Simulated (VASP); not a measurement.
Computed with PBE GGA, VASP's PBE PAW potentials (set 64) (plane waves; VASP).

The input files of a VASP run:

**INCAR**
```
EDIFF = 1E-6   # SCF stop (eV)
SIGMA = 0.1
PREC = Accurate
ISMEAR = 1
LASPH = T
ALGO = Normal
LMAXMIX = 4
NELM = 100   # most electronic steps
LWAVE = F
LREAL = F   # projection in real space or not
ENCUT = 400   # plane-wave cut-off (eV)
ISIF = 2   # forces and stress, cell fixed
SYSTEM = TiSe2
LCHARG = F
GGA = PE
```

**POSCAR**
```
TiSe2
1
    1.8054000000    -3.1270450000     0.0000000000
    1.8054000000     3.1270450000     0.0000000000
    0.0000000000     0.0000000000     6.1302000000
Ti Se
1 2
Direct
  0.0000000000   0.0000000000   0.0000000000
  0.3333330000   0.6666670000   0.2550000000
  0.6666670000   0.3333330000   0.7450000000
```

### KPOINTS
```
Automatic mesh
0
Gamma
7 7 4
0 0 0
```

POTCAR, in this order: Ti_sv Se (PBE.64 set). Program: vasp_std.

Task: What will the output report for the number of irreducible k-points (NKPTS), number of bands (NBANDS), largest plane-wave count, number of space-group operations, FFT grid (NGX, NGY, NGZ)?

Result: 
```
Item                                           Value
--------------------------------------  ------------
number of irreducible k-points (NKPTS)            28
number of bands (NBANDS)                          16
largest plane-wave count                        1273
number of space-group operations                  12
FFT grid (NGX, NGY, NGZ)                24 × 24 × 40
```

The compound is TiSe2 in the 1T layered structure. The cell was not relaxed at this level.
